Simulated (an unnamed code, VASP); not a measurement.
This is a calculation of AlCl for the unnamed code.

File input.yaml:

```yaml
crystal:
  lattice:
    - [0.0, 2.8675004407, 2.8675004407]
    - [2.8675004407, 0.0, 2.8675004407]
    - [2.8675004407, 2.8675004407, 0.0]
  atoms:
    - { symbol: Al, position: [0.5, 0.5, 0.5] }
    - { symbol: Cl, position: [0.0, 0.0, 0.0] }
kpoints:
  mp_grid: { grid: [8, 8, 8] }
scf:
  occupations: { method: fermi_dirac, width: 0.05 }
hamiltonian:
  xc: pbe
  pseudopotentials: { kind: all_electron, lapw: { basis_error: 0.0005 } }
output:
  forces: true
  stress: true
  eigenvalues: true
```

Potentials or basis: all-electron LAPW, scalar-relativistic.

Run with:

```bash
$ dft run input.yaml --threads 1 --pin off --max-ram 3072MiB --backend cpu --events-out ev --progress --plain --runs-dir out
```

Q: Translate it to VASP 6.6.1. Potentials there: VASP PAW PBE potentials, release 64 (Al, Cl).

A: As run (the cutoff follows the program's own potentials):

Contents of INCAR:

```
SYSTEM = AlCl
PREC = Accurate
ENCUT = 520
EDIFF = 1E-6
ISMEAR = -1
SIGMA = 0.05
LREAL = .FALSE.
LASPH = .TRUE.
NELM = 80
ALGO = Normal
ISIF = 2
LWAVE = .FALSE.
LCHARG = .FALSE.
GGA = PE
NBANDS = 12
```

File KPOINTS:

```
Automatic mesh
0
G
  8 8 8
  0 0 0
```

Contents of POSCAR:

```
AlCl
1.0
    0.0000000000      2.8675004407      2.8675004407
    2.8675004407      0.0000000000      2.8675004407
    2.8675004407      2.8675004407      0.0000000000
Al Cl
1 1
Direct
    0.5000000000      0.5000000000      0.5000000000
    0.0000000000      0.0000000000      0.0000000000
```

Potentials or basis: VASP PAW PBE potentials, release 64 (Al, Cl).

Run with:

```sh
$ cat potpaw_PBE.64/Al/POTCAR potpaw_PBE.64/Cl/POTCAR > POTCAR
$ mpirun -np 1 vasp_std > vasp.out
```

Both were run:

|  | VASP | unnamed code | unnamed code less VASP |
| --- | --- | --- | --- |
| gap on the k mesh at the Fermi level (eV) | 0.40 | 0.41 | +0.005 |
| least direct gap on the mesh (eV) | 0.40 | 0.41 | +0.005 |
| pressure (GPa) | 4.9 | 4.9 | 0.00 |

The unnamed code ran all-electron here, so the differences hold the error of VASP's frozen core and of both bases.

How long it took:

- unnamed code: 2.6 s of wall time on 1 thread of an Arm Neoverse V2, started by `dft run input.yaml --threads 1 --pin off --max-ram 3072MiB --backend cpu --events-out ev --progress --plain --runs-dir out`.

Each run was timed once on a shared host, so it is rough. A run may also have computed things that aren't shown. The unnamed code was a development build.
